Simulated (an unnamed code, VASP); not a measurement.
**Two plane-wave programs on CuF**

```
Cu F
1.0
     3.60865    0.00000    0.00000
    -1.80433    3.12519    0.00000
     0.00000    0.00000    5.08252
Cu F
2 2
Direct
  0.33333 0.66667 0.25000
  0.66667 0.33333 0.75000
  0.66667 0.33333 0.25000
  0.33333 0.66667 0.75000
```

Change from the starting cell: biaxial_xy strain +2.9%.

Alike in both runs: task single point; functional PBE; k mesh 12 × 12 × 6; occupations fermi-dirac, width 0.02 eV; no spin polarisation.

|  | VASP | unnamed code |
| --- | --- | --- |
| version | VASP 6.6.1 | unnamed code |
| potentials or method | VASP PAW PBE potentials, release 64 (Cu, F) | plane waves, PAW |
| plane-wave cutoff (eV) | 520 | 420 |
| valence electrons in the cell | 36 | 52 |

VASP gave:

```
pressure (GPa)                                  : -0.9
largest component of the traceless stress (GPa) : 1.54
```

What did the unnamed code give for the same quantities?

Pressure (GPa): -0.3; largest component of the traceless stress (GPa): 1.78.

The functional is the same, so the differences come from potentials, cutoffs and numerics. The two sets of potentials don't hold the same shells in valence.

Caveats: the run has no spin polarisation.

How long it took:

|  | VASP | unnamed code |
| --- | --- | --- |
| wall time | not given | 4.8 s |
| run on | 1 core | 4 threads |
| processor | Intel Xeon 6975P-C (Granite Rapids) | not recorded |
| launch command | `mpirun -np 1 vasp_std > vasp.out` | `dft run input.yaml --threads 4 --pin off --max-ram 3686MiB --backend cpu --events-out ev --progress --plain --runs-dir out` |

Each run was timed once on a host shared with other jobs, which can slow it. A time includes anything else that the run computed. The unnamed code was a development build. These times show the scale of the cost.
